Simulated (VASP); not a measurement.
```yaml
crystal:
  lattice:
    - [0.00000, 2.33855, 2.33855]
    - [2.33855, 0.00000, 2.33855]
    - [2.33855, 2.33855, 0.00000]
  atoms:
    - { symbol: Zr, position: [0.00000, 0.00000, 0.00000] }
    - { symbol: N, position: [0.50000, 0.50000, 0.50000] }
```

Method: r2SCAN meta-GGA, VASP's PBE PAW potentials (set 64) (plane waves; VASP 6.6.1). Settings: 520 eV cut-off, 14×14×14 Γ-centred mesh, first-order Methfessel-Paxton smearing of 0.10 eV, potentials Zr_sv N.

Task: Give the stress tensor in GPa (positive for a compressed cell).

Result: 
```
-13.32    0.00    0.00
  0.00  -13.32    0.00
  0.00    0.00  -13.32
```
The pressure is its mean diagonal, -13.32 GPa.

The compound is ZrN in the rock salt structure. This cell is one point of a volume scan, at 1.06 of the reference volume. The electron count is odd and the run is not spin-polarised, which forces a metal.
